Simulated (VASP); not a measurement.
The cell holds one Pb (fcc) (100) slab, with vacuum along c, ions free to move until forces fall under 0.03 eV/Å, no reconstruction beyond this cell, dipole correction on.

Data:

```
Pb
1.0
    3.55613     0.00000     0.00000
    0.00000     3.55613     0.00000
    0.00000     0.00000    25.29806
Pb
4
Direct
  0.00000   0.50000   0.35261
  0.50000   0.00000   0.44548
  0.00000   0.50000   0.55452
  0.50000   0.00000   0.64739
```

Computed with PBE GGA, VASP's PBE PAW potentials (set 64) (plane waves; VASP 6.6.1). Numerical set-up: 400 eV cut-off, 8×8×1 Γ-centred mesh, first-order Methfessel-Paxton smearing of 0.10 eV, potentials Pb_d.

Slab and bulk use different k-meshes, so the surface energy is good to a few per cent at best. Unless said otherwise, spin-orbit coupling is left out, though it shifts the bands of the heavy elements here.

**Question.** Predict its surface energy, work function, band gap (on the k-mesh).

**Answer.** 
```
Quantity                                                    Result
------------------------  ----------------------------------------
surface energy                                           0.32 J/m²
work function                                              3.89 eV
band gap (on the k-mesh)  none (metal, semimetal or under 0.01 eV)
```

The cell is a thin slab with vacuum, built from Pb (fcc): (100) face.
